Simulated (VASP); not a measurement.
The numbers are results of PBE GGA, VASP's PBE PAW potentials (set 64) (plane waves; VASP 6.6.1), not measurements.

A VASP calculation is set up with these files.

### INCAR
```
! general
SYSTEM =CdI2
PREC   =Accurate
ENCUT  =400
LREAL  =.FALSE.
LASPH  =.TRUE.   ! aspherical one-centre terms

! electronic loop
EDIFF  =1E-6
NELM   =100   ! most electronic steps
ALGO   =Normal
LMAXMIX=4   ! l cut-off of mixed one-centre charges

! smearing
ISMEAR =0   ! Gaussian
SIGMA  =0.05   ! width (eV)

! functional
GGA    =PE   ! PBE

! ions
IBRION =2   ! conjugate gradients
NSW    =60   ! most ionic steps
ISIF   =3   ! ions, shape and volume
EDIFFG =-0.02   ! ionic stop

! output
LWAVE  =.FALSE.
LCHARG =.FALSE.
```

**KPOINTS**
```
Automatic mesh
0
Gamma
5 5 3
0 0 0
```

**POSCAR**
```
CdI2
1
    2.1635561016    -3.7473893982    -0.0000000000
    2.1635561016     3.7473893982     0.0000000000
    0.0000000000    -0.0000000000     7.3978172781
Cd I
1 2
Direct
  0.0000000000   0.0000000000   0.0000000000
  0.3333330000   0.6666670000   0.2317251686
  0.6666670000   0.3333330000   0.7682748314
```

POTCAR, in this order: Cd I (PBE.64 set). Program: vasp_std.

The run wrote:

### OSZICAR
```
       N       E                     dE             d eps       ncg     rms          rms(c)
DAV:   1     0.142309440586E+03    0.14231E+03   -0.98500E+03   408   0.104E+03
DAV:   2     0.216304956759E+01   -0.14015E+03   -0.13741E+03   510   0.251E+02
DAV:   3    -0.576973451185E+01   -0.79328E+01   -0.79207E+01   465   0.633E+01
DAV:   4    -0.589966558082E+01   -0.12993E+00   -0.12992E+00   653   0.732E+00
DAV:   5    -0.590007433731E+01   -0.40876E-03   -0.40875E-03   500   0.417E-01    0.601E+00
DAV:   6    -0.556864644032E+01    0.33143E+00   -0.71661E-01   429   0.864E+00    0.509E+00
DAV:   7    -0.553987005506E+01    0.28776E-01   -0.23089E-01   484   0.312E+00    0.214E+00
DAV:   8    -0.553964195366E+01    0.22810E-03   -0.27979E-02   440   0.198E+00    0.407E-01
DAV:   9    -0.553955494136E+01    0.87012E-04   -0.29245E-03   507   0.609E-01    0.121E-01
DAV:  10    -0.553958101548E+01   -0.26074E-04   -0.34522E-04   450   0.195E-01    0.363E-02
DAV:  11    -0.553959689016E+01   -0.15875E-04   -0.35972E-05   513   0.528E-02    0.160E-02
DAV:  12    -0.553959746243E+01   -0.57227E-06   -0.21450E-06   472   0.136E-02
   1 F= -.55395975E+01 E0= -.55395975E+01  d E =-.553960E+01
       N       E                     dE             d eps       ncg     rms          rms(c)
DAV:   1    -0.554138479223E+01   -0.17879E-02   -0.39898E-02   447   0.193E+00    0.289E-01
DAV:   2    -0.553999804412E+01    0.13867E-02   -0.35617E-03   444   0.719E-01    0.104E-01
DAV:   3    -0.553978883948E+01    0.20920E-03   -0.44817E-04   440   0.172E-01    0.857E-02
DAV:   4    -0.553973883159E+01    0.50008E-04   -0.74160E-05   442   0.464E-02    0.238E-02
DAV:   5    -0.553973402374E+01    0.48079E-05   -0.19479E-05   467   0.433E-02    0.120E-02
DAV:   6    -0.553973396956E+01    0.54177E-07   -0.20675E-06   294   0.164E-02
   2 F= -.55397340E+01 E0= -.55397340E+01  d E =-.136507E-03
```

OUTCAR:
```
------------------------ aborting loop because EDIFF is reached ----------------------------------------
  FORCE on cell =-STRESS in cart. coord.  units (eV):
  Direction    XX          YY          ZZ          XY          YZ          ZX
  --------------------------------------------------------------------------------------
  Total       -0.0171169     -0.0171169      0.0086290     -0.0000000     -0.0000000      0.0000000
  in kB       -0.2279605     -0.2279605      0.1149198     -0.0000000     -0.0000000      0.0000000
  external PRESSURE =      -0.1136671 kB  Pullay stress =       0.0000000 kB
  volume of cell :      120.30
      direct lattice vectors                 reciprocal lattice vectors
     2.165146185 -3.750143505 -0.000000000     0.230931289 -0.133328231  0.000000000
     2.165146185  3.750143505  0.000000000     0.230931289  0.133328231  0.000000000
     0.000000000  0.000000000  7.408158034    -0.000000000 -0.000000000  0.134986321
  FREE ENERGIE OF THE ION-ELECTRON SYSTEM (eV)
  ---------------------------------------------------
  free  energy   TOTEN  =        -5.5397339696 eV

  energy  without entropy=       -5.5397339696  energy(sigma->0) =       -5.53973397

 reached required accuracy - stopping structural energy minimisation
```
(Selected blocks of OUTCAR.)

CONTCAR:
```
CdI2
   1.00000000000000
     2.1651461853098599   -3.7501435046466836   -0.0000000000000000
     2.1651461853098599    3.7501435046466836    0.0000000000000000
     0.0000000000000000    0.0000000000000000    7.4081580340297775
  Cd              I
     1     2
Direct
     0.0000000000000000    1.0000000000000000    0.0000000000000000
     0.3333330000000032    0.6666669999999968    0.2318990077275553
     0.6666669999999968    0.3333330000000032    0.7681009922724447
```

File OUTCAR:
```
 val. band max:        0.9613956766   @ k =   0.2000   0.0000   0.0000

 cond. band min:       3.4087606905   @ k =   0.0000   0.0000   0.0000


 Fermi energy:         1.2262194512

 k-point     1 :       0.0000    0.0000    0.0000
  band No.  band energies     occupation
      1     -10.8068      2.00000
      2     -10.2704      2.00000
      3      -6.4678      2.00000
      4      -6.4678      2.00000
      5      -6.3574      2.00000
      6      -6.2934      2.00000
      7      -6.2934      2.00000
      8      -2.3135      2.00000
      9       0.7138      2.00000
     10       0.7170      2.00000
     11       0.7171      2.00000
     12       0.9103      2.00000
     13       0.9103      2.00000
     14       3.4088      0.00000
     15       5.5036      0.00000
     16       7.2613      0.00000
     17       7.2613      0.00000

 k-point     2 :       0.2000    0.0000    0.0000
  band No.  band energies     occupation
      1     -10.6482      2.00000
      2     -10.2439      2.00000
      3      -6.4472      2.00000
      4      -6.3932      2.00000
      5      -6.3258      2.00000
      6      -6.2978      2.00000
      7      -6.2859      2.00000
      8      -2.2340      2.00000
      9      -0.5127      2.00000
     10       0.0811      2.00000
     11       0.2503      2.00000
     12       0.7480      2.00000
     13       0.9614      2.00000
     14       4.1812      0.00000
     15       6.0677      0.00000
     16       7.0006      0.00000
     17       7.6677      0.00000

 k-point     3 :       0.4000   -0.0000    0.0000
  band No.  band energies     occupation
      1     -10.3445      2.00000
      2     -10.2188      2.00000
      3      -6.4345      2.00000
      4      -6.3650      2.00000
      5      -6.2848      2.00000
      6      -6.2500      2.00000
      7      -6.1813      2.00000
      8      -2.4911      2.00000
      9      -1.4477      2.00000
     10      -0.6056      2.00000
     11      -0.2490      2.00000
...
```

Without a dispersion term in the relaxation, distances and binding between the weakly bound layers, chains or molecules are unreliable, and so is what depends on them. Unless said otherwise, spin-orbit coupling is left out, though it shifts the bands of the heavy elements here.

The compound is CdI2 in the 1T layered structure. This run relaxes it. Symmetry was kept, so distortions that lower it aren't found. The start is the result of an earlier pass.
